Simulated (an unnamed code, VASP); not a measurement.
## TiCdSe3 in two plane-wave programs

Aim: how closely do two programs agree when they are given the same cell, functional and k mesh? The cell is generated by rule, not measured, and may not be a known phase. The cell is taken from a series of runs on this material, whose earlier steps may have relaxed, scaled, displaced or heated it; both programs get it as it stands.

Program: the unnamed code. Level of theory: plane waves, with VASP 6.6.1 beside it; PBE. Results are calculated unless marked as measured.

The structure was built from a prototype and need not be the compound's stable phase.

## Step 1: The structure

Symmetry: Pm-3m, No. 221, cubic system. The conventional cell has a = 4.977 Å, b = 4.977 Å, c = 4.977 Å, α = 90.00°, β = 90.00°, γ = 90.00°. Nearest to Cd lie 12 Se at 3.52 Å. Nearest to Ti lie 6 Se at 2.49 Å. Se has 2 Ti at 2.49 Å nearest. Farther neighbours and most contacts between anions are not listed.

## Step 2: unnamed code: zone-centre phonons, PBE

The unnamed code runs on its default PAW (the set named soft_2) files.

Second derivatives magnify differences that forces hide, and they need a tight electronic threshold.

Contents of input.yaml:

```yaml
crystal:
  lattice:
    - [4.9773704866, 0.0, 0.0]
    - [0.0, 4.9773704866, 0.0]
    - [0.0, 0.0, 4.9773704866]
  atoms:
    - { symbol: Cd, position: [0.0, 0.0, 0.0] }
    - { symbol: Ti, position: [0.5, 0.5, 0.5] }
    - { symbol: Se, position: [0.5, 0.5, 0.0] }
    - { symbol: Se, position: [0.5, 0.0, 0.5] }
    - { symbol: Se, position: [0.0, 0.5, 0.5] }
kpoints:
  mp_grid: { grid: [8, 8, 8] }
hamiltonian:
  xc: pbe
scf:
  occupations: { method: methfessel_paxton, width: 0.2 }
output:
  eigenvalues: true
phonons:
  method: dfpt
```

The run is started by

```sh
$ dft run input.yaml --threads 8 --pin off --max-ram 14336MiB --backend cpu --events-out ev --progress --plain --runs-dir out
```

Numbers of over 12 decimals in the logs are rounded to 6 here.

Log:

```text
zone centre: on kpoints.mp_grid the ground state, and the responses unless they are solved on pairs of k-points, stand on 125 of the mesh's 512 k-points, reduced under 8 symmetry operations, with k and −k counted as one. Each operation leaves every solved displacement unchanged or reverses it
Engine: dft, aarch64-unknown-linux-gnu
Pseudopotentials: kind: paw
Pseudopotential: Cd, paw, valence charge 20, recommended cutoff 420 eV (normal), Cd.paw
Pseudopotential: Ti, paw, valence charge 12, recommended cutoff 420 eV (normal), Ti.paw
Pseudopotential: Se, paw, valence charge 16, recommended cutoff 420 eV (normal), Se.paw
Functional definition: PBE
  parameter kappa = 0.804
  parameter beta = 0.066725
  exchange = pbe_x(kappa = kappa, mu = beta*pi^2/3)
  correlation = pbe_c(beta = beta)
Crystal: 5 atoms, lattice volume = 123.310 Å³
Basis set: ecut = 420 eV, 2469 PW (Γ), exchange–correlation on 72×72×72 points (8 copies of the dense FFT grid, shifted against one another)
Bands: 48, of which v1, the nominal top of the filled ones, is band 40 counted from 1 (39 counted from 0)
Symmetry: 48 space group operations
k-points: 125 of 512 (irreducible under 8 space group operations)
Non-local potential: Cd, projectors of the file, l = 0: 3, l = 1: 2, l = 2: 2, l = 3: 1
Non-local potential: Ti, projectors of the file, l = 0: 3, l = 1: 2, l = 2: 3, l = 3: 1
Non-local potential: Se, projectors of the file, l = 0: 2, l = 1: 2, l = 2: 3, l = 3: 1
PAW form: soft (Blöchl's): semilocal exchange-correlation on the pseudo side does not see the compensation charge
PAW one-centre angular grid: Cd, 590 points (default); XC on 64 Gauss nodes
PAW one-centre angular grid: Ti, 590 points (default); XC on 64 Gauss nodes
PAW one-centre angular grid: Se, 590 points (default); XC on 64 Gauss nodes
Initial density: superposition of atomic densities (neutral atoms: chi_scale 0, normalization atom), corrected by the library's trained network
Initial wavefunctions: pseudopotential atomic-orbital guess
Functional: x = pbe(κ = 0.804, μ = 0.219515), c = pbe(β = 0.066725)
SCF iter   1: F=—  HF=-27163.225868 eV  |F-HF|=—  |Δ(HF+E_count)|=         —  Δρ=1.46e-3  dr2=1.49e-3  ethr=1.77e-3  ⟨swp⟩=5.8  Hψ=20142  notcnv=0
preconditioner: auto → LDOS  [metal: Δε(μ)=0.052 eV  Ē_g=8.365 eV  σ=0.200 eV  W_gap=0.22  n_scr=32 (ndim 8)  ℏωp=19.5 eV  f_vac=0.024  D(μ)=3.05/eV (n_scr^D=18)  β→1.0]
SCF iter   2: F=—  HF=-27163.228356 eV  |F-HF|=—  |Δ(HF+E_count)|=   2.49e-3  S|Δr|=    0.00e0  Δρ=8.20e-4  dr2=5.79e-4  ethr=1.86e-6  ⟨swp⟩=2.2  Hψ=12081  notcnv=0
SCF iter   3: F=—  HF=-27163.228218 eV  |F-HF|=—  |Δ(HF+E_count)|=   1.37e-4  S|Δr|=    0.00e0  Δρ=3.11e-4  dr2=1.12e-4  ethr=7.24e-7  ⟨swp⟩=2.0  Hψ=10669  notcnv=0
SCF iter   4: F=—  HF=-27163.228194 eV  |F-HF|=—  |Δ(HF+E_count)|=   2.40e-5  S|Δr|=    0.00e0  Δρ=5.20e-5  dr2=3.65e-6  ethr=1.40e-7  ⟨swp⟩=2.0  Hψ=10068  notcnv=0
SCF iter   5: F=—  HF=-27163.228188 eV  |F-HF|=—  |Δ(HF+E_count)|=   6.43e-6  S|Δr|=    0.00e0  Δρ=1.83e-5  dr2=6.00e-7  ethr=4.56e-9  ⟨swp⟩=2.0  Hψ=7553  notcnv=0
SCF iter   6: F=—  HF=-27163.228188 eV  |F-HF|=—  |Δ(HF+E_count)|=   2.50e-7  S|Δr|=    0.00e0  Δρ=1.55e-5  dr2=4.72e-7  ethr=7.50e-10  ⟨swp⟩=2.3  Hψ=8469  notcnv=0
SCF iter   7: F=—  HF=-27163.228188 eV  |F-HF|=—  |Δ(HF+E_count)|=   4.83e-8  S|Δr|=    0.00e0  Δρ=3.53e-6  dr2=3.29e-8  ethr=5.90e-10  ⟨swp⟩=1.7  Hψ=6261  notcnv=0
SCF iter   8: F=—  HF=-27163.228188 eV  |F-HF|=—  |Δ(HF+E_count)|=  2.91e-10  S|Δr|=    0.00e0  Δρ=6.01e-7  dr2=6.76e-10  ethr=4.11e-11  ⟨swp⟩=2.3  Hψ=7823  notcnv=0
SCF iter   9: F=—  HF=-27163.228188 eV  |F-HF|=—  |Δ(HF+E_count)|=  1.46e-10  S|Δr|=    0.00e0  Δρ=2.62e-7  dr2=1.71e-10  ethr=1.00e-12  ⟨swp⟩=2.0  Hψ=10118  notcnv=0
SCF iter  10: F=—  HF=-27163.228188 eV  |F-HF|=—  |Δ(HF+E_count)|=  5.09e-11  S|Δr|=    0.00e0  Δρ=7.72e-8  dr2=1.02e-11  ethr=1.00e-12  ⟨swp⟩=2.3  Hψ=8946  notcnv=0
SCF iter  11: F=-27163.228188 eV  HF=-27163.228188 eV  |F-HF|=7.28e-12  |Δ(HF+E_count)|=  7.28e-12  S|Δr|=    0.00e0  Δρ=2.51e-8  dr2=8.70e-13  ethr=1.00e-12  ⟨swp⟩=8.1  Hψ=26028  notcnv=0
SCF 1 converged in 11 iterations: F = -27163.228188 eV  dr2 = 8.70e-13
  greatest PAW one-centre occupation: 1.000 electrons in one spin orbital (limit 2), on the Cd atom at site 0 (counted from 0), in its partial waves of l = 0
DFPT response loops at Γ: preconditioner auto → Kerker (q_TF=auto, 2.538 Å⁻¹) (partly filled bands, converged f_vac=0.024); β = 1.00, the filter's whole step (`scf.mixing.beta` (0.50) is not read by the response loops under this deck's `scf.mixing.preconditioner`; to damp them name `kerker` or `kerker_dos`, under which they read `scf.mixing.beta`, and type it under 1.00, their step now; both keys bind the ground state too); Broyden in place of MSR1
SCF converged after 11 iterations
Stability not checked: this state was not tested for a lower state beside it, because cold or Methfessel-Paxton smearing, or corrected tetrahedra, fill the levels in a way that the test cannot read (fill_not_monotonic; see scf.lower_state_search)
Free energy (F): -27163.228188 eV
Harris-Foulkes:  -27163.228188 eV  (|F-HF|=7.28e-12)
Internal energy: -27163.230923 eV  (E = F + TS)
E sigma→0 (E₀):  -27163.228872 eV
Entropy (-TS):   0.002735 eV (0.547 meV/atom)
Fermi energy:    8.660689 eV
--- Per-component energies (eV) ---
  E_band       = -1828.943320
  E_kinetic    = 1131.475108
  E_local      = -11645.660773  (includes V_loc(G=0)·N_el)
  E_nonlocal   = -1746.856804
  E_hartree    = 5561.484851
  E_xc         = -585.205453
  E_vxc        = -635.831643  (∫ρ·V_xc dr)
  E_paw        = -10865.005482  (= ΣΔE_a)
  E_vpaw       = -55.037314  (= ΣTr[D̂ρ^β])
  E_aug_tail   = -0.001571  (compensation charges beyond the density's cutoff)
  E_ewald      = -9013.460799
  E_smearing   = 0.002735  (= −TS)
  E_closure    = 0.000000  (closes the sum)
  Σ components = -27163.228188   (vs F -27163.228188, Δ=0.00e0)
--- Band table (eV; the first three rows and the last of 125) ---
  k-point 0: bands = [... 36 lower, 7.6985, 7.6985, 8.3828, 8.3828, 8.3828, 8.7131, 8.7131, 8.7131, ... 4 higher]
  k-point 1: bands = [... 36 lower, 7.4199, 7.6302, 8.2146, 8.2146, 8.2505, 8.7163, 9.1810, 9.1810, ... 4 higher]
  k-point 2: bands = [... 36 lower, 6.8606, 7.4769, 8.2160, 8.2160, 8.7233, 8.7241, 9.7617, 9.7617, ... 4 higher]
  k-point 124: bands = [... 36 lower, 5.3079, 7.0575, 9.1754, 9.1754, 9.1754, 10.2322, 10.2322, 10.2322, ... 4 higher]
--- Phonons (Γ-DFPT): 4 representative perturbations + reference, on 125 of 512 k-points (Σ response iterations 12) ---
  k mesh reduced under 8 symmetry operations, with k and −k counted as one. Each operation leaves every solved displacement unchanged or reverses it
  ASR residual: 1.117e-4 → 0.000e0 eV/Å²; symmetrization residual: 9.052e-6 eV/Å²
  ASR residual per site (eV/Å²): 1.12e-4 3.30e-5 2.40e-5 2.40e-5 2.40e-5
  Γ frequencies (cm⁻¹): -125.83 -125.83 -125.83 -76.69 -76.69 -76.69 -44.49 -44.49 -44.49 0.00 0.00 0.00 201.11 201.11 201.11
  non-analytic LO–TO correction: not included (Born effective charges unavailable; polar crystals: no LO–TO splitting at Γ)
```

The job ended after 45 s (8 threads of Arm Neoverse V2, shared host; peak memory 2.5 GiB).

## Step 3: VASP: zone-centre phonons, PBE

The same cell, functional, mesh and smearing now go to VASP, with its own data sets.

Lines of VASP's logs that name or quote its potential files are left out.

Contents of INCAR:

```
SYSTEM = TiCdSe3
PREC = Accurate
ENCUT = 500
EDIFF = 1E-08
NELM = 120
ISMEAR = 1
SIGMA = 0.2
LREAL = .FALSE.
ALGO = Normal
GGA = PE
NBANDS = 27
LASPH = .TRUE.
LORBIT = 11
LWAVE = .FALSE.
LCHARG = .FALSE.
ISIF = 2
IBRION = 8
GGA_COMPAT = .FALSE.
KPAR = 2
```

Contents of POSCAR:

```
TiCdSe3
1.0
    4.9773704866      0.0000000000      0.0000000000
    0.0000000000      4.9773704866      0.0000000000
    0.0000000000      0.0000000000      4.9773704866
Cd Ti Se
1 1 3
Direct
    0.0000000000      0.0000000000      0.0000000000
    0.5000000000      0.5000000000      0.5000000000
    0.5000000000      0.5000000000      0.0000000000
    0.5000000000      0.0000000000      0.5000000000
    0.0000000000      0.5000000000      0.5000000000
```

Contents of KPOINTS:

```
Automatic mesh
0
Gamma
8 8 8
0 0 0
```

Potentials, in the order of the species: Cd, Ti_sv and Se (PBE family, release 64).

The run is started by

```sh
$ mpirun -np 2 vasp_std
```

Log:

```text
[banner, memory and clock lines left out]
running    2 mpi-ranks, on    1 nodes
 distrk:  each k-point on    1 cores,    2 groups
 distr:  one band on    1 cores,    1 groups

 POSCAR found type information on POSCAR CdTiSe
 POSCAR found :  3 types and       5 ions
 LDA part: xc-table for (Slater+PW92), standard interpolation
 POSCAR, INCAR and KPOINTS ok, starting setup
 FFT: planning ... GRIDC
 FFT: planning ... GRID_SOFT
 FFT: planning ... GRID
 WAVECAR not read
 entering main loop
       N       E                     dE             d eps       ncg     rms          rms(c)
DAV:   1     0.367083504733E+03    0.36708E+03   -0.19923E+04  1890   0.145E+03
DAV:   2     0.167093189117E+02   -0.35037E+03   -0.34204E+03  2000   0.381E+02
DAV:   3    -0.224967724480E+02   -0.39206E+02   -0.38120E+02  3108   0.112E+02
DAV:   4    -0.247817356770E+02   -0.22850E+01   -0.22725E+01  2437   0.217E+01
DAV:   5    -0.249033280413E+02   -0.12159E+00   -0.12156E+00  2715   0.381E+00    0.131E+01
DAV:   6    -0.235610614365E+02    0.13423E+01   -0.44519E+01  2340   0.362E+01    0.174E+01
DAV:   7    -0.216801413754E+02    0.18809E+01   -0.50041E+01  2452   0.368E+01    0.685E+00
DAV:   8    -0.211059292557E+02    0.57421E+00   -0.14874E+00  2149   0.842E+00    0.330E+00
DAV:   9    -0.209701429255E+02    0.13579E+00   -0.10781E+00  2640   0.640E+00    0.144E+00
DAV:  10    -0.209571438236E+02    0.12999E-01   -0.65720E-02  2140   0.178E+00    0.669E-01
DAV:  11    -0.209552808013E+02    0.18630E-02   -0.14792E-02  2495   0.659E-01    0.159E-01
DAV:  12    -0.209553257097E+02   -0.44908E-04   -0.72272E-04  2396   0.196E-01    0.335E-02
DAV:  13    -0.209553460850E+02   -0.20375E-04   -0.49149E-05  2202   0.582E-02    0.148E-02
DAV:  14    -0.209553452438E+02    0.84119E-06   -0.51399E-06  2459   0.120E-02    0.882E-03
DAV:  15    -0.209553445057E+02    0.73811E-06   -0.30799E-06  2673   0.104E-02    0.329E-03
DAV:  16    -0.209553444990E+02    0.66939E-08   -0.13950E-06  2743   0.790E-03    0.275E-03
DAV:  17    -0.209553443486E+02    0.15043E-06   -0.48624E-07  2324   0.456E-03    0.235E-04
DAV:  18    -0.209553443455E+02    0.30968E-08   -0.13088E-08  1476   0.656E-04
   1 F= -.20955344E+02 E0= -.20956356E+02  d E =0.303550E-02
 Linear response reoptimize wavefunctions to high precision
DAV:   1    -0.209553443539E+02   -0.84101E-08   -0.16423E-09  1200   0.243E-04
DAV:   2    -0.209553443539E+02   -0.31378E-10   -0.33022E-10  1122   0.110E-04
 Linear response DOF=           4
 Linear response progress:
  Degree of freedom:   1/  4
       N       E                     dE             d eps       ncg     rms          rms(c)
RMM:   1    -0.437015550579E+00   -0.43702E+00   -0.25457E-01  7526   0.186E+00
RMM:   2    -0.437960232281E+00   -0.94468E-03   -0.19097E-03  7220   0.199E-01    0.584E-02
RMM:   3    -0.437430703587E+00    0.52953E-03   -0.26491E-04  7812   0.600E-02    0.288E-02
RMM:   4    -0.436943341807E+00    0.48736E-03   -0.49958E-05  7740   0.302E-02    0.835E-03
RMM:   5    -0.436803052816E+00    0.14029E-03   -0.68017E-06  7717   0.105E-02    0.281E-03
RMM:   6    -0.436824968100E+00   -0.21915E-04   -0.14803E-06  8444   0.357E-03    0.128E-03
RMM:   7    -0.436830605378E+00   -0.56373E-05   -0.29508E-07  8221   0.162E-03    0.865E-04
RMM:   8    -0.436846873395E+00   -0.16268E-04   -0.10040E-07  7434   0.116E-03    0.188E-04
RMM:   9    -0.436844658008E+00    0.22154E-05    0.49050E-09  8901   0.450E-04    0.113E-04
RMM:  10    -0.436843245792E+00    0.14122E-05    0.34670E-08  8371   0.243E-04    0.277E-05
RMM:  11    -0.436843413348E+00   -0.16756E-06    0.45192E-08  8996   0.131E-04    0.201E-05
RMM:  12    -0.436843183012E+00    0.23034E-06    0.49755E-08  8933   0.819E-05    0.554E-06
RMM:  13    -0.436843273599E+00   -0.90587E-07    0.16922E-08  8900   0.589E-05    0.105E-06
RMM:  14    -0.436843268714E+00    0.48848E-08    0.28973E-08  8865   0.450E-05    0.117E-06
 first order change of Fermi-energy  -0.71999E-04
 force on displaced ion       1 direction 1 :   0.764  -0.000   0.000
 Linear response progress:
  Degree of freedom:   2/  4
       N       E                     dE             d eps       ncg     rms          rms(c)
RMM:   1    -0.763783644275E+00   -0.76378E+00    0.10315E+01  4489   0.938E+01
RMM:   2    -0.727179312177E+00    0.36604E-01   -0.34606E-01  6701   0.323E+00    0.198E-01
RMM:   3    -0.725731916327E+00    0.14474E-02   -0.26397E-02  7373   0.678E-01    0.941E-02
RMM:   4    -0.726494878778E+00   -0.76296E-03   -0.18062E-02  8416   0.322E-01    0.369E-02
RMM:   5    -0.727313176912E+00   -0.81830E-03   -0.84819E-04  8578   0.102E-01    0.284E-02
RMM:   6    -0.727750535068E+00   -0.43736E-03   -0.26027E-04  8306   0.547E-02    0.146E-02
RMM:   7    -0.728293569943E+00   -0.54303E-03   -0.86005E-05  7823   0.345E-02    0.613E-03
RMM:   8    -0.728130599541E+00    0.16297E-03   -0.53459E-05  8726   0.174E-02    0.204E-03
RMM:   9    -0.728101268666E+00    0.29331E-04   -0.36032E-05  8856   0.110E-02    0.575E-04
RMM:  10    -0.728101888518E+00   -0.61985E-06   -0.30466E-05  9123   0.707E-03    0.306E-04
RMM:  11    -0.728110550601E+00   -0.86621E-05   -0.25931E-05  9051   0.528E-03    0.114E-04
RMM:  12    -0.728113097416E+00   -0.25468E-05   -0.21254E-05  9380   0.425E-03    0.137E-04
RMM:  13    -0.728115100098E+00   -0.20027E-05   -0.17590E-05  8978   0.359E-03    0.140E-04
RMM:  14    -0.728114960842E+00    0.13926E-06   -0.15667E-05  9326   0.313E-03    0.137E-04
RMM:  15    -0.728115149307E+00   -0.18847E-06   -0.13257E-05  9032   0.277E-03    0.183E-04
RMM:  16    -0.728112040071E+00    0.31092E-05   -0.11851E-05  8475   0.253E-03    0.144E-04
RMM:  17    -0.728112061113E+00   -0.21042E-07   -0.10244E-05  8610   0.226E-03    0.148E-04
RMM:  18    -0.728112292477E+00   -0.23136E-06   -0.91877E-06  8985   0.203E-03    0.166E-04
 first order change of Fermi-energy   0.11807E-02
 force on displaced ion       2 direction 1 :   0.662   0.000  -0.000
 Linear response progress:
  Degree of freedom:   3/  4
       N       E                     dE             d eps       ncg     rms          rms(c)
RMM:   1    -0.899762537333E-01   -0.89976E-01    0.37479E-02 14631   0.964E-01
RMM:   2    -0.873082985183E-01    0.26680E-02   -0.48065E-03 12212   0.245E-01    0.274E-02
RMM:   3    -0.876397611403E-01   -0.33146E-03   -0.10049E-03 13928   0.717E-02    0.173E-02
RMM:   4    -0.879345075865E-01   -0.29475E-03   -0.17629E-04 13178   0.370E-02    0.545E-03
RMM:   5    -0.878978661350E-01    0.36641E-04   -0.51233E-05 14223   0.163E-02    0.538E-03
RMM:   6    -0.879022832148E-01   -0.44171E-05   -0.12726E-05 13895   0.805E-03    0.363E-03
RMM:   7    -0.879164431367E-01   -0.14160E-04   -0.36782E-06 13601   0.462E-03    0.186E-03
RMM:   8    -0.879241455224E-01   -0.77024E-05    0.99242E-07 14532   0.251E-03    0.487E-04
RMM:   9    -0.879237947612E-01    0.35076E-06    0.85812E-06 15580   0.121E-03    0.166E-04
RMM:  10    -0.879243225449E-01   -0.52778E-06    0.51937E-06 15179   0.657E-04    0.455E-05
RMM:  11    -0.879244018423E-01   -0.79297E-07    0.44793E-06 15727   0.381E-04    0.301E-05
RMM:  12    -0.879245045270E-01   -0.10268E-06    0.20782E-06 16343   0.239E-04    0.150E-05
RMM:  13    -0.879245636860E-01   -0.59159E-07    0.17099E-06 15658   0.156E-04    0.124E-05
RMM:  14    -0.879245717029E-01   -0.80169E-08    0.78867E-07 16527   0.111E-04    0.499E-06
RMM:  15    -0.879245870427E-01   -0.15340E-07    0.66435E-07 15207   0.848E-05    0.459E-06
RMM:  16    -0.879246014272E-01   -0.14384E-07    0.27873E-07 15059   0.702E-05    0.356E-06
RMM:  17    -0.879245953268E-01    0.61004E-08    0.35213E-07 13670   0.605E-05    0.464E-06
RMM:  18    -0.879245982574E-01   -0.29306E-08    0.35613E-08 12134   0.543E-05    0.286E-06
 first order change of Fermi-energy   0.19188E-03
 force on displaced ion       3 direction 1 :   0.718   0.000   0.000
 Linear response progress:
  Degree of freedom:   4/  4
       N       E                     dE             d eps       ncg     rms          rms(c)
RMM:   1    -0.942804959980E-01   -0.94280E-01    0.59275E-02  8516   0.150E+00
RMM:   2    -0.920901404032E-01    0.21904E-02   -0.50835E-03  7229   0.330E-01    0.118E-01
RMM:   3    -0.926652813356E-01   -0.57514E-03   -0.22636E-03  7989   0.154E-01    0.678E-02
RMM:   4    -0.933502979870E-01   -0.68502E-03   -0.64580E-04  8064   0.973E-02    0.170E-02
RMM:   5    -0.933957988750E-01   -0.45501E-04   -0.14333E-04  8558   0.449E-02    0.195E-02
RMM:   6    -0.934231250862E-01   -0.27326E-04   -0.56099E-05  8301   0.257E-02    0.495E-03
RMM:   7    -0.934750448992E-01   -0.51920E-04   -0.17293E-05  8771   0.125E-02    0.204E-03
RMM:   8    -0.934654170154E-01    0.96279E-05   -0.14733E-05  9103   0.584E-03    0.601E-04
RMM:   9    -0.934678262935E-01   -0.24093E-05   -0.20107E-05  9419   0.268E-03    0.304E-04
RMM:  10    -0.934681011490E-01   -0.27486E-06   -0.16513E-05  9256   0.139E-03    0.167E-04
RMM:  11    -0.934690190270E-01   -0.91788E-06   -0.12418E-05  8808   0.823E-04    0.524E-05
RMM:  12    -0.934689784047E-01    0.40622E-07   -0.63133E-06  9585   0.471E-04    0.308E-05
RMM:  13    -0.934691920208E-01   -0.21362E-06   -0.54998E-06  9300   0.297E-04    0.282E-05
RMM:  14    -0.934693088362E-01   -0.11682E-06   -0.30052E-06  9663   0.194E-04    0.846E-06
[...]
RMM:  18    -0.934694272068E-01    0.18207E-07   -0.67846E-07  8019   0.676E-05    0.121E-05
RMM:  19    -0.934694752526E-01   -0.48046E-07   -0.52395E-07  8024   0.626E-05    0.633E-06
RMM:  20    -0.934694896053E-01   -0.14353E-07   -0.32244E-07  7883   0.547E-05    0.516E-06
RMM:  21    -0.934695499140E-01   -0.60309E-07   -0.30694E-07  9260   0.552E-05    0.436E-06
RMM:  22    -0.934695640726E-01   -0.14159E-07   -0.11566E-07  7272   0.486E-05    0.568E-06
RMM:  23    -0.934695748800E-01   -0.10807E-07   -0.15539E-07  7076   0.467E-05    0.606E-06
RMM:  24    -0.934695877802E-01   -0.12900E-07   -0.86396E-08  7338   0.456E-05    0.689E-06
RMM:  25    -0.934695823604E-01    0.54198E-08   -0.59787E-08  5312   0.442E-05    0.512E-06
 first order change of Fermi-energy  -0.89043E-03
 force on displaced ion       3 direction 3 :   0.000   0.000  -8.202
 Linear response finished
```

(Part 1 of 2 ends here.)

[Lines on the potential files, build, host, timing and source positions are cut from VASP's logs without a mark.]

[Logs are printed without paths, hosts, clocks, repeated set-up lines and the standing remarks that a program may print on its own settings, such as how far it seeks lower states.]

[Hosts, paths, dates, database ids (printed as entryN), source tags and the programs' standing remarks are cut or masked in the printed files.]

[VASP runs that did not converge can be left out without a line of their own.]
